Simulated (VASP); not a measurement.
Output of a VASP run:

### OSZICAR
```
       N       E                     dE             d eps       ncg     rms          rms(c)
DAV:   1     0.125178078928E+03    0.12518E+03   -0.87746E+03 14016   0.425E+02
DAV:   2    -0.879581136939E+01   -0.13397E+03   -0.12551E+03 17256   0.108E+02
DAV:   3    -0.159044390484E+02   -0.71086E+01   -0.70396E+01 17280   0.247E+01
DAV:   4    -0.159370882742E+02   -0.32649E-01   -0.32644E-01 16488   0.170E+00
DAV:   5    -0.159371906050E+02   -0.10233E-03   -0.10233E-03 16872   0.989E-02    0.108E+01
DAV:   6    -0.107788838946E+02    0.51583E+01   -0.13786E+01 14280   0.153E+01    0.573E+00
DAV:   7    -0.104934748513E+02    0.28541E+00   -0.17806E+00 16680   0.306E+00    0.231E+00
DAV:   8    -0.105125286391E+02   -0.19054E-01   -0.27125E+00 14688   0.347E+00    0.232E+00
DAV:   9    -0.102830280066E+02    0.22950E+00   -0.19313E+00 14416   0.199E+00    0.919E-01
DAV:  10    -0.102708010291E+02    0.12227E-01   -0.20444E-01 16168   0.749E-01    0.501E-01
DAV:  11    -0.102701905883E+02    0.61044E-03   -0.99890E-02 15776   0.494E-01    0.464E-01
DAV:  12    -0.102656828203E+02    0.45078E-02   -0.22532E-02 16032   0.269E-01    0.419E-02
DAV:  13    -0.102657686365E+02   -0.85816E-04   -0.87468E-04 16160   0.816E-02    0.462E-02
DAV:  14    -0.102657433005E+02    0.25336E-04   -0.26350E-04 16504   0.269E-02    0.139E-02
DAV:  15    -0.102657379099E+02    0.53906E-05   -0.18920E-05 16464   0.863E-03    0.393E-03
DAV:  16    -0.102657374961E+02    0.41374E-06   -0.75514E-07 16904   0.210E-03    0.289E-03
DAV:  17    -0.102657373235E+02    0.17263E-06   -0.55522E-07 15528   0.139E-03    0.673E-04
DAV:  18    -0.102657373395E+02   -0.16053E-07   -0.13236E-07 14376   0.717E-04
   1 F= -.10265737E+02 E0= -.10265737E+02  d E =-.347847E-32
 imaginary and real dielectric function
```

**OUTCAR**
```
------------------------ aborting loop because EDIFF is reached ----------------------------------------
  FORCE on cell =-STRESS in cart. coord.  units (eV):
  Direction    XX          YY          ZZ          XY          YZ          ZX
  --------------------------------------------------------------------------------------
  Total        0.0341331      0.0341331      0.0376612      0.0000000     -0.0000000      0.0000000
  in kB        0.5517784      0.5517784      0.6088114      0.0000000     -0.0000000      0.0000000
  external PRESSURE =       0.5707894 kB  Pullay stress =       0.0000000 kB
  volume of cell :       99.11
      direct lattice vectors                 reciprocal lattice vectors
     2.059830686  1.189243794  6.743239959     0.242738398  0.140145080  0.049432222
    -2.059830686  1.189243794  6.743239959    -0.242738398  0.140145080  0.049432222
     0.000000000 -2.378487588  6.743239959     0.000000000 -0.280290160  0.049432222
  FREE ENERGIE OF THE ION-ELECTRON SYSTEM (eV)
  ---------------------------------------------------
  free  energy   TOTEN  =       -10.2657373395 eV

  energy  without entropy=      -10.2657373395  energy(sigma->0) =      -10.26573734

 plasma frequency squared (from intraband transitions) (eV^2)
  --------------------------------------------------------------------------------------
       0.000      -0.000       0.000
       0.000       0.000      -0.000
       0.000      -0.000       0.000

 plasma frequency squared (from interband transitions, int dw w eps(2)(w)) (eV^2)
  --------------------------------------------------------------------------------------
     290.157       0.000      -0.000       0.000       0.000       0.000
      -0.000       0.000     290.157       0.000      -0.000      -0.000
       0.000      -0.000      -0.000       0.000     289.926       0.000
```
(Selected blocks of OUTCAR.)

### POSCAR
```
Cs2O
1
    2.0598306862     1.1892437938     6.7432399594
   -2.0598306862     1.1892437938     6.7432399594
    0.0000000000    -2.3784875877     6.7432399594
Cs O
2 1
Direct
  0.2584971857   0.2584971857   0.2584971857
  0.7415028143   0.7415028143   0.7415028143
  0.0000000000   0.0000000000   0.0000000000
```

### Question
Write an INCAR and KPOINTS that could have produced this output.

### Answer
One answer among several that fit: the input of the run itself, PBEsol GGA, plane waves, VASP's PBE PAW potentials (set 64).

### KPOINTS
```
Automatic
0
Gamma
11 11 11
0 0 0
```

INCAR:
```
SYSTEM = Cs2O
PREC = Accurate
ENCUT = 520
EDIFF = 1E-7
NELM = 100
ALGO = Normal
LREAL = .FALSE.
LASPH = .TRUE.
ISMEAR = 0
SIGMA = 0.01
GGA = PS
LMAXMIX = 4
LWAVE = .FALSE.
LCHARG = .FALSE.
LOPTICS = .TRUE.
NBANDS = 48
NEDOS = 1001
CSHIFT = 0.1
```

POTCAR, in this order: Cs_sv O (PBE.64 set). Program: vasp_std.

The dielectric response may not be converged in the k-mesh; for small gaps it tends to come out too large.

The structure comes from a computed database's Cs2O entry (R-3m); how it stands against other phases isn't given here. It was relaxed first.
